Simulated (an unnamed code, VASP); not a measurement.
# InH: VASP beside the unnamed code

Aim: how closely do two programs agree when they are given the same cell, functional and k mesh? The cell is generated by rule, not measured, and may not be a known phase. The cell is taken from a series of runs on this material, whose earlier steps may have relaxed, scaled, displaced or heated it; both programs get it as it stands.

Main program and level: unnamed code; plane waves, with VASP 6.6.1 beside it; PBE.

The structure was built from a prototype and need not be the compound's stable phase.

### 1. Starting point

It takes space group R3m (No. 160, trigonal). Conventional cell: a = 4.490 Å, b = 4.490 Å, c = 5.499 Å, α = 90.00°, β = 90.00°, γ = 120.00°. Nearest to In lie 1 H at 2.14 Å. Nearest to H lie 1 In at 2.14 Å. Farther neighbours are not listed.

Coordinates:

```xyz
2
Lattice="3.1750 0.0000 0.0000 0.0000 3.1750 0.0000 0.0000 0.0000 3.1750" Properties=species:S:1:pos:R:3 pbc="T T T"
In    0.0030    3.1720    3.1720
H     1.2411    1.9339    1.9339
```

### 2. VASP: single point, PBE, pair 1

A single point takes one fixed geometry, so differences don't come from the geometry; what else differs is listed under the comparison.

Lines of VASP's logs that name or quote its potential files are left out.

INCAR

```
SYSTEM = InH
PREC = Accurate
ENCUT = 500
EDIFF = 1E-06
NELM = 120
ISMEAR = 1
SIGMA = 0.15
LREAL = .FALSE.
ALGO = Normal
GGA = PE
NBANDS = 13
LORBIT = 11
LWAVE = .FALSE.
LCHARG = .FALSE.
ISIF = 2
LASPH = .TRUE.
GGA_COMPAT = .FALSE.
```

POSCAR

```
InH
1.0
    3.1749981601      0.0000000000      0.0000000000
    0.0000000000      3.1749981601      0.0000000000
    0.0000000000      0.0000000000      3.1749981601
In H
1 1
Direct
    0.0009578504      0.9990421496      0.9990421496
    0.3908943741      0.6091056259      0.6091056259
```

KPOINTS

```
Automatic mesh
0
Gamma
12 12 12
0 0 0
```

PAW data sets: In_d and H (PBE family, release 64).

Run with:

```console
> mpirun -np 1 vasp_std
```

Numbers of over 12 decimals in the logs are rounded to 6 here.

The log of the run:

```text
[banner, memory and clock lines left out]
running    1 mpi-ranks, on    1 nodes
 distrk:  each k-point on    1 cores,    1 groups
 distr:  one band on    1 cores,    1 groups

 POSCAR found type information on POSCAR InH
 POSCAR found :  2 types and       2 ions
 LDA part: xc-table for (Slater+PW92), standard interpolation
 POSCAR, INCAR and KPOINTS ok, starting setup
 FFT: planning ... GRIDC
 FFT: planning ... GRID_SOFT
 FFT: planning ... GRID
 WAVECAR not read
 entering main loop
       N       E                     dE             d eps       ncg     rms          rms(c)
DAV:   1     0.811128224222E+02    0.81113E+02   -0.66733E+03  4975   0.132E+03
DAV:   2    -0.824484001329E+00   -0.81937E+02   -0.79163E+02  5219   0.289E+02
DAV:   3    -0.512333622742E+01   -0.42989E+01   -0.42771E+01  5954   0.660E+01
DAV:   4    -0.522356863287E+01   -0.10023E+00   -0.10021E+00  6008   0.102E+01
DAV:   5    -0.522818309278E+01   -0.46145E-02   -0.46143E-02  6924   0.192E+00    0.337E+00
DAV:   6    -0.499000858802E+01    0.23817E+00   -0.30763E-01  6614   0.634E+00    0.162E+00
DAV:   7    -0.496271805054E+01    0.27291E-01   -0.10757E-01  6657   0.231E+00    0.533E-01
DAV:   8    -0.496321967016E+01   -0.50162E-03   -0.12086E-02  5847   0.117E+00    0.146E-01
DAV:   9    -0.496325633790E+01   -0.36668E-04   -0.32789E-04  7274   0.199E-01    0.105E-01
DAV:  10    -0.496328786809E+01   -0.31530E-04   -0.83999E-05  6208   0.118E-01    0.295E-02
DAV:  11    -0.496329314903E+01   -0.52809E-05   -0.72048E-06  6114   0.336E-02    0.615E-03
DAV:  12    -0.496329317645E+01   -0.27428E-07   -0.66378E-07  3184   0.635E-03
   1 F= -.49632932E+01 E0= -.49632915E+01  d E =-.508256E-05
```

OUTCAR, selected parts (step 2):

```text
ion  position               nearest neighbor table
   1  0.001  0.999  0.999-   2 2.14
   2  0.391  0.609  0.609-   1 2.14

  LATTYP: Found a simple cubic cell.
 ALAT       =     3.1749981601

 Subroutine GETGRP returns: Found  6 space group operations
 (whereof  6 operations were pure point group operations)

The static configuration has the point symmetry C_3v.

 Found    189 irreducible k-points:

   k-points           NKPTS =    189   k-points in BZ     NKDIM =    189   number of bands    NBANDS=     13

   dimension x,y,z NGX =    24 NGY =   24 NGZ =   24
   dimension x,y,z NGXF=    48 NGYF=   48 NGZF=   48

   ENCUT  =  500.0 eV  36.75 Ry    6.06 a.u.   5.79  5.79  5.79*2*pi/ulx,y,z

   NELECT =      14.0000    total number of electrons

 k-points in reciprocal lattice and weights: Automatic mesh
   0.00000000  0.00000000  0.00000000       0.001
   0.08333333  0.00000000  0.00000000       0.003
   0.16666667  0.00000000  0.00000000       0.003
   0.25000000  0.00000000  0.00000000       0.003
   0.33333333  0.00000000  0.00000000       0.003
   0.41666667  0.00000000  0.00000000       0.003
   0.50000000  0.00000000  0.00000000       0.002
   0.08333333  0.08333333  0.00000000       0.003
   0.00000000  0.08333333  0.08333333       0.003
[...]
0.50000000  0.50000000  0.41666667       0.003
   0.50000000  0.50000000  0.50000000       0.001

 average (electrostatic) potential at core
       1 -95.4241       2 -30.6333

 E-fermi :   5.9789

 k-point     1 :       0.0000    0.0000    0.0000
  band No.  band energies     occupation
    ...
      2      -8.9784      2.00000
      3      -8.4521      2.00000
      4      -8.4521      2.00000
      5      -8.4311      2.00000
      6      -3.7778      2.00000
      7       7.6632     -0.00000
      8      12.0625      0.00000
      9      12.0625      0.00000
     10      12.9622      0.00000
     11      15.1286      0.00000
    ...

 k-point     2 :       0.0833    0.0000    0.0000
  band No.  band energies     occupation
    ...
      2      -8.9525      2.00000
      3      -8.4620      2.00000
      4      -8.4567      2.00000
      5      -8.4364      2.00000
      6      -3.6711      2.00000
      7       7.3779     -0.00000
      8      11.2908      0.00000
      9      12.1837      0.00000
     10      13.1304      0.00000
     11      15.1996      0.00000
    ...

 k-point     3 :       0.1667    0.0000    0.0000
  band No.  band energies     occupation
    ...
      2      -8.8824      2.00000
      3      -8.4889      2.00000
      4      -8.4806      2.00000
      5      -8.4392      2.00000
      6      -3.3496      2.00000
      7       6.4118     -0.00035
      8      10.6055      0.00000
      9      12.5393      0.00000
     10      13.3841      0.00000
     11      15.4134      0.00000
    ...

  Total        0.2659428      0.2659428      0.2659428      0.1320724     -0.1320724      0.1320724
  in kB       13.3127665     13.3127665     13.3127665      6.6113806     -6.6113806      6.6113806
  external PRESSURE =      13.3127665 kB  Pullay stress =       0.0000000 kB

  energy-cutoff  :      500.00
  volume of cell :       32.01
      direct lattice vectors                 reciprocal lattice vectors
     3.174998160  0.000000000  0.000000000     0.314960812  0.000000000  0.000000000
     0.000000000  3.174998160  0.000000000     0.000000000  0.314960812  0.000000000
     0.000000000  0.000000000  3.174998160     0.000000000  0.000000000  0.314960812

 POSITION                                       TOTAL-FORCE (eV/Angst)
 -----------------------------------------------------------------------------------
      0.00304      3.17196      3.17196         0.167933     -0.167933     -0.167933
      1.24109      1.93391      1.93391        -0.167933      0.167933      0.167933
 -----------------------------------------------------------------------------------
    total drift:                               -0.000139      0.000139      0.000139

  FREE ENERGIE OF THE ION-ELECTRON SYSTEM (eV)
  ---------------------------------------------------
  free  energy   TOTEN  =        -4.9632931765 eV

  energy  without entropy=       -4.9632880939  energy(sigma->0) =       -4.96329148

 total charge
# of ion       s       p       d       tot
------------------------------------------
    1        1.032   0.431   9.864  11.327
    2        0.453   0.007   0.000   0.460
--------------------------------------------------
tot          1.485   0.438   9.864  11.787

[... 3 further parts left out ...]
```

The run ends at a pressure of 1.33 GPa, with forces up to 0.29 eV/Å.

### 3. The unnamed code: single point, PBE, pair 1

The unnamed code runs on its default PAW (the set named soft_2) files.

The same cell, functional, mesh and smearing now go to the unnamed code, which takes its cutoff from its data sets.

input.yaml

```yaml
crystal:
  lattice:
    - [3.1749981601, 0.0, 0.0]
    - [0.0, 3.1749981601, 0.0]
    - [0.0, 0.0, 3.1749981601]
  atoms:
    - { symbol: In, position: [0.0009578504, -0.0009578504, -0.0009578504] }
    - { symbol: H, position: [0.3908943741, 0.6091056259, 0.6091056259] }
kpoints:
  mp_grid: { grid: [12, 12, 12] }
hamiltonian:
  xc: pbe
scf:
  occupations: { method: methfessel_paxton, width: 0.15 }
output:
  forces: true
  stress: true
  eigenvalues: true
```

Run with:

```console
> dft run input.yaml --threads 4 --pin off --max-ram 7168MiB --backend cpu --events-out ev --progress --plain --runs-dir out
```

The log of the run:

```text
Engine: dft, aarch64-unknown-linux-gnu
Pseudopotentials: kind: paw
Pseudopotential: In, paw, valence charge 13, recommended cutoff 420 eV (normal), In.paw
Pseudopotential: H, paw, valence charge 1, recommended cutoff 420 eV (normal), H.paw
Functional definition: PBE
  parameter kappa = 0.804
  parameter beta = 0.066725
  exchange = pbe_x(kappa = kappa, mu = beta*pi^2/3)
  correlation = pbe_c(beta = beta)
Crystal: 2 atoms, lattice volume = 32.006 Å³
Basis set: ecut = 420 eV, 619 PW (Γ), exchange–correlation on 48×48×48 points (8 copies of the dense FFT grid, shifted against one another)
Bands: 11, of which v1, the nominal top of the filled ones, is band 7 counted from 1 (6 counted from 0)
Symmetry: 6 space group operations
Space group: R3m (ITA 160), of the structure as read, at distance tolerance 3.2e-5 Å
k-points: 189 of 1728 (time reversal used)
Non-local potential: In, projectors of the file, l = 0: 2, l = 1: 2, l = 2: 2, l = 3: 2
Non-local potential: H, projectors of the file, l = 0: 2, l = 1: 1
PAW form: soft (Blöchl's): semilocal exchange-correlation on the pseudo side does not see the compensation charge
PAW one-centre angular grid: In, 590 points (default); XC on 64 Gauss nodes
PAW one-centre angular grid: H, 110 points (default); XC on 64 Gauss nodes
Initial density: superposition of atomic densities (neutral atoms: chi_scale 0, normalization atom), corrected by the library's trained network
Initial wavefunctions: pseudopotential atomic-orbital guess
Functional: x = pbe(κ = 0.804, μ = 0.219515), c = pbe(β = 0.066725)
SCF iter   1: F=—  HF=-5612.736490 eV  |F-HF|=—  |Δ(HF+E_count)|=         —  Δρ=1.51e-3  dr2=8.82e-4  ethr=1.77e-3  ⟨swp⟩=5.0  Hψ=11929  notcnv=0
preconditioner: auto → none  [metal: Δε(μ)=0.090 eV  Ē_g=17.529 eV  σ=0.150 eV  W_gap=0.47  n_scr=6 (ndim 8)  ℏωp=24.6 eV  f_vac=0.000  D(μ)=0.30/eV (n_scr^D=0)  sad-step TF]
SCF iter   2: F=—  HF=-5612.735829 eV  |F-HF|=—  |Δ(HF+E_count)|=   6.61e-4  S|Δr|=    0.00e0  Δρ=9.11e-4  dr2=2.72e-4  ethr=6.30e-6  ⟨swp⟩=2.3  Hψ=4698  notcnv=0
SCF iter   3: F=—  HF=-5612.735844 eV  |F-HF|=—  |Δ(HF+E_count)|=   1.48e-5  S|Δr|=    0.00e0  Δρ=4.85e-4  dr2=5.41e-5  ethr=1.95e-6  ⟨swp⟩=2.0  Hψ=3381  notcnv=0
SCF iter   4: F=—  HF=-5612.735818 eV  |F-HF|=—  |Δ(HF+E_count)|=   2.61e-5  S|Δr|=    0.00e0  Δρ=1.22e-4  dr2=3.10e-6  ethr=3.86e-7  ⟨swp⟩=2.0  Hψ=3017  notcnv=0
SCF iter   5: F=—  HF=-5612.735818 eV  |F-HF|=—  |Δ(HF+E_count)|=   4.62e-9  S|Δr|=    0.00e0  Δρ=5.10e-5  dr2=7.42e-7  ethr=2.22e-8  ⟨swp⟩=2.0  Hψ=3394  notcnv=0
SCF iter   6: F=-5612.735817 eV  HF=-5612.735817 eV  |F-HF|=8.89e-8  |Δ(HF+E_count)|=   2.65e-7  S|Δr|=    0.00e0  Δρ=2.19e-5  dr2=9.67e-8  ethr=7.14e-10  ⟨swp⟩=3.4  Hψ=8830  notcnv=0
SCF 1 converged in 6 iterations: F = -5612.735817 eV  dr2 = 9.67e-8
  greatest PAW one-centre occupation: 0.982 electrons in one spin orbital (limit 2), on the In atom at site 0 (counted from 0), in its partial waves of l = 2
SCF converged after 6 iterations
Stability not checked: this state was not tested for a lower state beside it, because cold or Methfessel-Paxton smearing, or corrected tetrahedra, fill the levels in a way that the test cannot read (fill_not_monotonic; see scf.lower_state_search)
Free energy (F): -5612.735817 eV
Harris-Foulkes:  -5612.735817 eV  (|F-HF|=8.89e-8)
Internal energy: -5612.735797 eV  (E = F + TS)
E sigma→0 (E₀):  -5612.735812 eV
Entropy (-TS):   -0.000020 eV (-0.010 meV/atom)
Fermi energy:    8.295067 eV
--- Per-component energies (eV) ---
  E_band       = -46.347910
  E_kinetic    = 253.311878
  E_local      = -1183.833409  (includes V_loc(G=0)·N_el)
  E_nonlocal   = 367.508906
  E_hartree    = 463.144275
  E_xc         = -224.527413
  E_vxc        = -110.956122  (∫ρ·V_xc dr)
  E_paw        = -4152.107086  (= ΣΔE_a)
  E_vpaw       = -298.676051  (= ΣTr[D̂ρ^β])
  E_aug_tail   = -0.001016  (compensation charges beyond the density's cutoff)
  E_ewald      = -1136.231931
  E_smearing   = -0.000020  (= −TS)
  E_closure    = -0.000000  (closes the sum)
  Σ components = -5612.735817   (vs F -5612.735817, Δ=0.00e0)
--- Forces (eV/Å), atoms counted from 1 ---
  atom   1  In     0.16862775    -0.16862775    -0.16862775
  atom   2  H     -0.16866201     0.16866201     0.16866201
  max |Σ_I F_I| component: 3.43e-5 eV/Å
--- Stress (GPa, compression-positive) ---
        1.421839       0.665205       0.665205
        0.665205       1.421839      -0.665205
        0.665205      -0.665205       1.421839
  P = ⅓ Tr σ = 1.4218 GPa (14.218 kbar)
--- Band table (eV; the first three rows and the last of 189) ---
  k-point 0: bands = [... 3 lower, -6.1372, -6.1196, -1.4619, 9.9757, 14.3792, 14.3792, 15.2814, 17.4412]
  k-point 1: bands = [... 3 lower, -6.1422, -6.1245, -1.3552, 9.6909, 13.6075, 14.5004, 15.4486, 17.5122]
  k-point 2: bands = [... 3 lower, -6.1674, -6.1262, -1.0336, 8.7256, 12.9212, 14.8558, 15.7017, 17.7257]
  k-point 188: bands = [... 3 lower, -5.9644, -5.9644, 6.3816, 9.7131, 9.8417, 9.8417, 10.0636, 14.1028]
```

It took 1.7 s on 4 threads of Arm Neoverse V1, shared host.

The run ends at a pressure of 1.42 GPa, with forces up to 0.29 eV/Å.

### 4. Comparison

Known differences besides the potentials themselves: the cutoff is 420 eV in the unnamed code and 500 eV in VASP. Total energies have different zeros and are not compared.

Compared:

```csv
quantity,unnamed code,VASP,difference
pressure (GPa),1.42,1.33,+0.09
```

Forces (eV/Å; atoms numbered as in POSCAR):

```csv
atom,"unnamed code x, y, z","VASP x, y, z"
In1,"0.169, -0.169, -0.169","0.168, -0.168, -0.168"
H2,"-0.169, 0.169, 0.169","-0.168, 0.168, 0.168"
```

The forces differ by 0.7 meV/Å r.m.s., which is 0.4 % of the r.m.s. force of 0.168 eV/Å (both taken over all components).

### 5. The unnamed code: single point, PBE, pair 2

A single point takes one fixed geometry, so differences don't come from the geometry; what else differs is listed under the comparison.

The cell is taken from a series of runs on this material, whose earlier steps may have relaxed, scaled, displaced or heated it; both programs get it as it stands.

input.yaml, the sections that differ from step 3:

```yaml
crystal:
  lattice:
    - [3.1749981601, 0.0, 0.0]
    - [0.0, 3.1749981601, 0.0]
    - [0.0, 0.0, 3.1749981601]
  atoms:
    - { symbol: In, position: [0.0, -0.0003871106, 0.0] }
    - { symbol: H, position: [0.5, 0.5440945137, 0.5] }
# kpoints, hamiltonian, scf, output: as in step 3
```

The log of the run:

```text
[...]
Crystal: 2 atoms, lattice volume = 32.006 Å³
Basis set: ecut = 420 eV, 619 PW (Γ), exchange–correlation on 48×48×48 points (8 copies of the dense FFT grid, shifted against one another)
Bands: 11, of which v1, the nominal top of the filled ones, is band 7 counted from 1 (6 counted from 0)
Symmetry: 8 space group operations
[...]
k-points: 196 of 1728 (time reversal used)
[...]
--- Band table (eV; the first three rows and the last of 196) ---
  k-point 0: bands = [... 3 lower, -6.1872, -6.1872, -1.3183, 10.3995, 14.2445, 14.2445, 14.3270, 17.5988]
  k-point 1: bands = [... 3 lower, -6.1972, -6.1864, -1.2097, 10.0124, 13.6535, 14.3684, 14.4906, 17.6763]
  k-point 2: bands = [... 3 lower, -6.2244, -6.1841, -0.8819, 8.8642, 13.1221, 14.7328, 14.8375, 17.8925]
  k-point 195: bands = [... 3 lower, -6.0334, -6.0319, 6.9074, 9.7155, 9.8868, 9.8868, 9.9033, 14.0080]
[key lines of the parts left out:]
SCF converged after 7 iterations
Free energy (F): -5612.613999 eV
Fermi energy:    8.233256 eV
P = ⅓ Tr σ = 0.0633 GPa (0.633 kbar)
```

The job ended after 1.9 s (4 threads of Arm Neoverse V1, shared host).

The run ends at a pressure of 0.06 GPa, with forces up to 0.12 eV/Å.

### 6. VASP: single point, PBE, pair 2

The same cell, functional, mesh and smearing now go to VASP, with its own data sets.

INCAR is that of step 2.

POSCAR

```
InH
1.0
    3.1749981601      0.0000000000      0.0000000000
    0.0000000000      3.1749981601      0.0000000000
    0.0000000000      0.0000000000      3.1749981601
In H
1 1
Direct
    0.0000000000      0.9996128894      0.0000000000
    0.5000000000      0.5440945137      0.5000000000
```

KPOINTS is that of step 2.

Run with:

```console
> mpirun -np 1 vasp_std
```

The log of the run:

```text
[... set-up lines as in an earlier step ...]
 entering main loop
       N       E                     dE             d eps       ncg     rms          rms(c)
DAV:   1     0.793360360113E+02    0.79336E+02   -0.66916E+03  5147   0.130E+03
DAV:   2    -0.812576419765E+00   -0.80149E+02   -0.77340E+02  5441   0.285E+02
DAV:   3    -0.502341879486E+01   -0.42108E+01   -0.41941E+01  6066   0.648E+01
DAV:   4    -0.512082557222E+01   -0.97407E-01   -0.97383E-01  6288   0.990E+00
[...]
DAV:  10    -0.484193208841E+01   -0.20157E-04   -0.50838E-05  6777   0.109E-01    0.285E-02
DAV:  11    -0.484193409320E+01   -0.20048E-05   -0.25668E-06  5851   0.146E-02    0.119E-02
DAV:  12    -0.484193443914E+01   -0.34595E-06   -0.42016E-07  3638   0.783E-03
   1 F= -.48419344E+01 E0= -.48420541E+01  d E =0.358846E-03
```

(Part 1 of 2 ends here.)

[Lines on the potential files, build, host, timing and source positions are cut from VASP's logs without a mark.]

[Logs are printed without paths, hosts, clocks, repeated set-up lines and the standing remarks that a program may print on its own settings, such as how far it seeks lower states.]

[Hosts, paths, dates, database ids (printed as entryN), source tags and the programs' standing remarks are cut or masked in the printed files.]

[VASP runs that did not converge can be left out without a line of their own.]
